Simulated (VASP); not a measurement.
Data:

```
Be
1.0
    1.13012    -1.95743     0.00000
    1.13012     1.95743     0.00000
    0.00000     0.00000     3.55096
Be
2
Cartesian
  1.13012   0.65248   0.88774
  1.13012  -0.65248   2.66322
```

Calculation: PBEsol GGA, VASP's PBE PAW potentials (set 64) (plane waves; VASP). Settings: 480 eV cut-off, 24×24×12 Γ-centred mesh, first-order Methfessel-Paxton smearing of 0.10 eV, potentials Be.

Each row applies one change to this cell, which was relaxed at other settings and keeps the small stress of the first row; at a fixed cut-off the stress holds a Pulay part, so it need not integrate to ΔE exactly. Stress is in GPa, positive when the cell is compressed.

```
change                      ΔE (meV/atom)         σxx         σyy         σzz  largest shear component, with its sign (GPa)  largest force (eV/Å)
--------------------------  -------------  ----------  ----------  ----------  --------------------------------------------  --------------------
none                                  0.0       -0.08       -0.08        0.49                                          0.00                 0.000
isotropic strain of +0.5 %            0.6       -1.80       -1.80       -1.52                                          0.00                 0.000
isotropic strain of -0.5 %            0.8        1.74        1.74        2.60                                          0.00                 0.000
isotropic strain of +1.0 %            2.5       -3.42       -3.42       -3.42                                          0.00                 0.000
isotropic strain of -1.0 %            3.0        3.66        3.66        4.84                                          0.00                 0.000
isotropic strain of +1.5 %            5.7       -4.96       -4.96       -5.22                                          0.00                 0.000
isotropic strain of -1.5 %            6.7        5.68        5.68        7.19                                          0.00                 0.000
isotropic strain of +2.0 %           10.1       -6.42       -6.42       -6.92                                          0.00                 0.000
isotropic strain of -2.0 %           11.9        7.82        7.82        9.67                                          0.00                 0.000
isotropic strain of +2.5 %     (withheld)  (withheld)  (withheld)  (withheld)                                    (withheld)            (withheld)
isotropic strain of -2.5 %     (withheld)  (withheld)  (withheld)  (withheld)                                    (withheld)            (withheld)
isotropic strain of +3.0 %           22.5       -9.09       -9.09      -10.05                                          0.00                 0.000
isotropic strain of -3.0 %           27.1       12.46       12.46       15.05                                          0.00                 0.000
```

Problem. Complete the blanks.

Solution. 
- isotropic strain of +2.5 %, ΔE (meV/atom): 15.7
- isotropic strain of +2.5 %, σxx: -7.79
- isotropic strain of +2.5 %, σyy: -7.79
- isotropic strain of +2.5 %, σzz: -8.53
- isotropic strain of +2.5 %, largest shear component, with its sign (GPa): 0.00
- isotropic strain of +2.5 %, largest force (eV/Å): 0.000
- isotropic strain of -2.5 %, ΔE (meV/atom): 18.6
- isotropic strain of -2.5 %, σxx: 10.08
- isotropic strain of -2.5 %, σyy: 10.08
- isotropic strain of -2.5 %, σzz: 12.29
- isotropic strain of -2.5 %, largest shear component, with its sign (GPa): 0.00
- isotropic strain of -2.5 %, largest force (eV/Å): 0.000

Failed runs are left out, and for metals the shear rows, which the mesh's noise covers.

The compound is Be in the hcp structure.
